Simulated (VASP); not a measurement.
# TiP (F-43m) in VASP: single point with r2SCAN

Aim: the single point of TiP with r2SCAN.

Program: VASP 6.6.1. These are calculated values, not measurements. Logs are shortened: lines on timing, memory, paths and dates and some standing lists are left out, and cuts for length are marked.

## 1. The cell of the first run

It takes space group F-43m (No. 216, cubic). The conventional cell has a = 5.394 Å, b = 5.394 Å, c = 5.394 Å, α = 90.00°, β = 90.00°, γ = 90.00°. Within 3.1 Å of Ti (site symmetry -43m) lie 4 P at 2.34 Å. Within 3.1 Å of P (site symmetry -43m) lie 4 Ti at 2.34 Å.

## 2. Single point, r2SCAN, collinear spin, zero start

POSCAR reads:

```
TiP
1.0
    0.0000000000      2.6967819500      2.6967819500
    2.6967819500      0.0000000000      2.6967819500
    2.6967819500      2.6967819500      0.0000000000
Ti P
1 1
Direct
    0.0000000000      0.0000000000      0.0000000000
    0.2500000000      0.2500000000      0.2500000000
```

INCAR.step1 reads:

```
SYSTEM = TiP
  PREC = Accurate
  ENCUT = 550
  ISMEAR = -1
  SIGMA = 0.0326
  LREAL = .FALSE.
  LASPH = .TRUE.
  NELM = 200
  ISPIN = 2
  MAGMOM = 0 0
  LMAXMIX = 4
  NBANDS = 20
  GGA = PE
  ALGO = Normal
  EDIFF = 1E-5
  LWAVE = .TRUE.
  LCHARG = .FALSE.
  GGA_COMPAT = .FALSE.
```

INCAR.step2 reads:

```
SYSTEM = TiP
  PREC = Accurate
  ENCUT = 550
  EDIFF = 1E-6
  ISMEAR = -1
  SIGMA = 0.0326
  LREAL = .FALSE.
  LASPH = .TRUE.
  NELM = 200
  ALGO = Normal
  ISIF = 2
  LWAVE = .FALSE.
  LCHARG = .FALSE.
  ISPIN = 2
  MAGMOM = 0 0
  LORBIT = 11
  LMAXMIX = 4
  METAGGA = R2SCAN
  LMIXTAU = .TRUE.
  NBANDS = 20
  ISTART = 1
  GGA_COMPAT = .FALSE.
```

KPOINTS reads:

```
Automatic mesh
0
G
  6 6 6
  0 0 0
```

Potentials or basis: VASP PAW PBE potentials, release 64 (Ti_sv, P).

The run is started by

```console
> cat potpaw_PBE.64/Ti_sv/POTCAR potpaw_PBE.64/P/POTCAR > POTCAR
> cp INCAR.step1 INCAR
> mpirun -np 1 vasp_std > vasp.out
> cp INCAR.step2 INCAR
> mpirun -np 1 vasp_std > vasp.out
```

OUTCAR:

```text
SYSTEM = TiP
   PREC = Accurate
   ENCUT = 550
   EDIFF = 1E-6
   ISMEAR = -1
   LREAL = .FALSE.
   LASPH = .TRUE.
   NELM = 200
   ISIF = 2
   ISPIN = 2
   LORBIT = 11
   METAGGA = R2SCAN
   ISTART = 1

 ion  position               nearest neighbor table
   1  0.000  0.000  0.000-   2 2.34   2 2.34   2 2.34   2 2.34
   2  0.250  0.250  0.250-   1 2.34   1 2.34   1 2.34   1 2.34

  LATTYP: Found a face centered cubic cell.
 ALAT       =     5.3935639000

  Lattice vectors:

 A1 = (   0.0000000000,   2.6967819500,   2.6967819500)
 A2 = (   2.6967819500,   0.0000000000,   2.6967819500)
 A3 = (   2.6967819500,   2.6967819500,   0.0000000000)

Analysis of symmetry for initial positions (statically):
=====================================================================
 Subroutine PRICEL returns:
 Original cell was already a primitive cell.

 Routine SETGRP: Setting up the symmetry group for a
 face centered cubic supercell.

 Subroutine GETGRP returns: Found 24 space group operations
 (whereof 24 operations were pure point group operations)
 out of a pool of 48 trial point group operations.

The static configuration has the point symmetry T_d .

Analysis of symmetry for dynamics (positions and initial velocities):
=====================================================================
 Subroutine PRICEL returns:
 Original cell was already a primitive cell.

 Routine SETGRP: Setting up the symmetry group for a
 face centered cubic supercell.

 Subroutine GETGRP returns: Found 24 space group operations
 (whereof 24 operations were pure point group operations)
 out of a pool of 48 trial point group operations.

The dynamic configuration has the point symmetry T_d .

Analysis of structural, dynamic, and magnetic symmetry:
=====================================================================
 Subroutine PRICEL returns:
 Original cell was already a primitive cell.

 Routine SETGRP: Setting up the symmetry group for a
 face centered cubic supercell.

 Subroutine GETGRP returns: Found 24 space group operations
 (whereof 24 operations were pure point group operations)
 out of a pool of 48 trial point group operations.

The overall configuration has the point symmetry T_d .

 Subroutine INISYM returns: Found 24 space group operations
 (whereof 24 operations are pure point group operations),
 and found     1 'primitive' translations

----------------------------------------------------------------------------------------

                                     Primitive cell

  volume of cell :      39.2254

  direct lattice vectors                    reciprocal lattice vectors
     0.000000000  2.696781950  2.696781950    -0.185406165  0.185406165  0.185406165
     2.696781950  0.000000000  2.696781950     0.185406165 -0.185406165  0.185406165
     2.696781950  2.696781950  0.000000000     0.185406165  0.185406165 -0.185406165

  length of vectors
     3.813825608  3.813825608  3.813825608     0.321132898  0.321132898  0.321132898

  position of ions in fractional coordinates (direct lattice)
     0.000000000  0.000000000  0.000000000
     0.250000000  0.250000000  0.250000000

  ion indices of the primitive-cell ions
   primitive index   ion index
                 1           1
                 2           2

----------------------------------------------------------------------------------------

 KPOINTS: Automatic mesh

Automatic generation of k-mesh.
 Grid dimensions read from file:
 generate k-points for:    6    6    6

 Generating k-lattice:

  Cartesian coordinates                     Fractional coordinates (reciprocal lattice)
    -0.030901028  0.030901028  0.030901028     0.166666667  0.000000000  0.000000000
     0.030901028 -0.030901028  0.030901028     0.000000000  0.166666667  0.000000000
     0.030901028  0.030901028 -0.030901028     0.000000000  0.000000000  0.166666667

  Length of vectors
     0.053522150  0.053522150  0.053522150

  Shift w.r.t. Gamma in fractional coordinates (k-lattice)
     0.000000000  0.000000000  0.000000000

 Subroutine IBZKPT returns following result:
 ===========================================

 Found     16 irreducible k-points:

 Following reciprocal coordinates:
            Coordinates               Weight
  0.000000  0.000000  0.000000      1.000000
  0.166667  0.000000  0.000000      8.000000
  0.333333  0.000000  0.000000      8.000000
  0.500000  0.000000  0.000000      4.000000
  0.166667  0.166667  0.000000      6.000000
  0.333333  0.166667  0.000000     24.000000
[... 8 lines left out ...]
 -0.333333  0.333333  0.166667     24.000000
 -0.333333  0.500000  0.166667     12.000000
   k-points           NKPTS =     16   k-points in BZ     NKDIM =     16   number of bands    NBANDS=     20
   number of dos      NEDOS =    301   number of ions     NIONS =      2
   total plane-waves  NPLWV =  27000
   dimension x,y,z NGX =    30 NGY =   30 NGZ =   30
   dimension x,y,z NGXF=    60 NGYF=   60 NGZF=   60
   ions per type =               1   1
   NGX,Y,Z   is equivalent  to a cutoff of  13.08, 13.08, 13.08 a.u.
   NGXF,Y,Z  is equivalent  to a cutoff of  26.15, 26.15, 26.15 a.u.
 SYSTEM =  TiP
   PREC   = accura    normal or accurate (medium, high low for compatibility)
   ISTART =      1    job   : 0-new  1-cont  2-samecut
   ICHARG =      0    charge: 1-file 2-atom 10-const
   ISPIN  =      2    spin polarized calculation?
   LNONCOLLINEAR =      F non collinear calculations
   LSORBIT =      F    spin-orbit coupling
   LASPH  =      T    aspherical Exc in radial PAW
   ENCUT  =  550.0 eV  40.42 Ry    6.36 a.u.   7.29  7.29  7.29*2*pi/ulx,y,z
   NELM   =    200;   NELMIN=  2; NELMDL=  0     # of ELM steps
   EDIFF  = 0.1E-05   stopping-criterion for ELM
   LREAL  =      F    real-space projection
   EDIFFG = 0.1E-04   stopping-criterion for IOM
   NSW    =      0    number of steps for IOM
   IBRION =     -1    ionic relax: 0-MD 1-quasi-New 2-CG
   NFREE  =      0    steps in history (QN), initial steepest desc. (CG)
   ISIF   =      2    stress and relaxation
   ISYM   =      2    0-nonsym 1-usesym 2-fastsym
   POTIM  = 0.5000    time-step for ionic-motion
   TEBEG  =    0.0;   TEEND  =   0.0 temperature during run
   PSTRESS=    0.0 pullay stress
   NELECT =      17.0000    total number of electrons
   NUPDOWN=      -1.0000    fix difference up-down
   EMIN   =  10.00;   EMAX   =-10.00  energy-range for DOS
   EFERMI =   0.00;   METHOD = LEGACY
   ISMEAR =    -1;   SIGMA  =   0.03  broadening in eV -4-tet -1-fermi 0-gaus
   EFERMI_NEDOS =   21; number of points for ismear=-14 and -15
   IALGO  =     38    algorithm
   IMIX   =      4    mixing-type and parameters
     AMIX     =   0.40;   BMIX     =  1.00
     AMIX_MAG =   1.60;   BMIX_MAG =  1.00
  volume/ion in A,a.u.               =      19.61       132.35
  Fermi-wavevector in a.u.,A,eV,Ry     =   1.238897  2.341176 20.883127  1.534867
  Thomas-Fermi vector in A             =   2.373403
   LORBIT       =     11    0 simple, 1 ext, 2 COOP (PROOUT), +10 PAW based schemes
   METAGGA = R2SCAN    functional components
   LHFCALC =     F    Hartree Fock is set to
   AEXX    =    0.0000 exact exchange contribution
   IVDW    =     0    specifies the selected vdW correction
   LEPSILON=     F    determine dielectric tensor
   LRPA    =     F    only Hartree local field effects (RPA)
 spin polarized calculation
  energy-cutoff  :      550.00
  volume of cell :       39.23
 maximum number of plane-waves:      1167
 NGX is ok and might be reduce to    30
   NGX = 15   NGY = 15   NGZ = 15

 number of electron      17.0000001 magnetization       0.0000057

 Free energy of the ion-electron system (eV)
  ---------------------------------------------------
  ext. energy  EPLUGINS =         0.00000000
  ---------------------------------------------------
  free energy    TOTEN  =       -23.13753353 eV

  energy without entropy =      -23.13130765  energy(sigma->0) =      -23.13442059

 E-fermi :   6.3279     XC(G=0): -10.6915

 val. band max:        6.2559753988   @ k =   0.5000   0.3333   0.1667
 cond. band min:       6.3683620338   @ k =   0.3333   0.1667   0.0000
 fundamental gap:      0.1123866351
 Fermi energy:         6.3278502584

 spin component 1

 k-point     1 :       0.0000    0.0000    0.0000
  band No.  band energies     occupation
      1     -53.3323      1.00000
      2     -28.5579      1.00000
      3     -28.5579      1.00000
      4     -28.5578      1.00000
      5      -5.7013      1.00000
      6       3.1852      1.00000
[... 12 lines left out ...]
     19      19.6977      0.00000
     20      20.6689      0.00000
[... 323 lines left out ...]
 k-point    16 :      -0.3333    0.5000    0.1667
  band No.  band energies     occupation
      1     -53.3263      1.00000
      2     -28.6123      1.00000
      3     -28.5882      1.00000
      4     -28.5806      1.00000
      5      -3.9529      1.00000
      6       1.9379      1.00000
[... 12 lines left out ...]
     19      22.0728      0.00000
     20      22.3129      0.00000
 Fermi energy:         6.3278502584

 spin component 2

 k-point     1 :       0.0000    0.0000    0.0000
  band No.  band energies     occupation
      1     -53.3323      1.00000
      2     -28.5579      1.00000
      3     -28.5579      1.00000
      4     -28.5578      1.00000
      5      -5.7013      1.00000
      6       3.1852      1.00000
[... 12 lines left out ...]
     19      19.6978      0.00000
     20      20.6689      0.00000
[... 323 lines left out ...]
 k-point    16 :      -0.3333    0.5000    0.1667
  band No.  band energies     occupation
      1     -53.3263      1.00000
      2     -28.6123      1.00000
      3     -28.5882      1.00000
      4     -28.5806      1.00000
      5      -3.9529      1.00000
      6       1.9379      1.00000
[... 12 lines left out ...]
     19      22.0729      0.00000
     20      22.3129      0.00000

------------------------ aborting loop because EDIFF is reached ----------------------------------------

  FORCE on cell =-STRESS in cart. coord.  units (eV):
  Direction    XX          YY          ZZ          XY          YZ          ZX
  --------------------------------------------------------------------------------------
  -------------------------------------------------------------------------------------
  Total        2.1255239      2.1255239      2.1255239      0.0000000      0.0000000     -0.0000000
  in kB       86.8178594     86.8178594     86.8178594      0.0000000      0.0000000     -0.0000000
  external PRESSURE =      86.8178594 kB  Pullay stress =       0.0000000 kB

 VOLUME and BASIS-vectors are now :
 -----------------------------------------------------------------------------
  energy-cutoff  :      550.00
  volume of cell :       39.23
      direct lattice vectors                 reciprocal lattice vectors
     0.000000000  2.696781950  2.696781950    -0.185406165  0.185406165  0.185406165
     2.696781950  0.000000000  2.696781950     0.185406165 -0.185406165  0.185406165
     2.696781950  2.696781950  0.000000000     0.185406165  0.185406165 -0.185406165

 POSITION                                       TOTAL-FORCE (eV/Angst)
 -----------------------------------------------------------------------------------
      0.00000      0.00000      0.00000         0.000000     -0.000000      0.000000
      1.34839      1.34839      1.34839        -0.000000      0.000000     -0.000000
 -----------------------------------------------------------------------------------
    total drift:                                0.000000      0.000000      0.000000

  FREE ENERGIE OF THE ION-ELECTRON SYSTEM (eV)
  ---------------------------------------------------
  free  energy   TOTEN  =       -23.1375335250 eV

  energy  without entropy=      -23.1313076465  energy(sigma->0) =      -23.13442059

 total charge

# of ion       s       p       d       tot
------------------------------------------
    1        2.207   6.155   1.928  10.290
    2        1.041   1.653   0.000   2.694
--------------------------------------------------
tot          3.248   7.808   1.928  12.984

 magnetization (x)

# of ion       s       p       d       tot
------------------------------------------
    1        0.000   0.000   0.000   0.000
    2       -0.000  -0.000   0.000  -0.000
--------------------------------------------------
tot         -0.000  -0.000   0.000   0.000
```

It took 82 s on 1 thread of Intel Xeon 8481C, shared host; peak memory 0.2 GiB.

Results:

```
Free energy                                           : -23.1375 eV
Pressure                                              : 8.7 GPa
Net moment                                            : 0.00 μB per cell
Valence electrons inside the program's atomic spheres : Ti 10.29; P 2.69
```

Caveat: the cell stands under pressure; no moment was typed at the start, so none could form; the PAW data sets were made with another functional, which shifts forces and pressure a little.
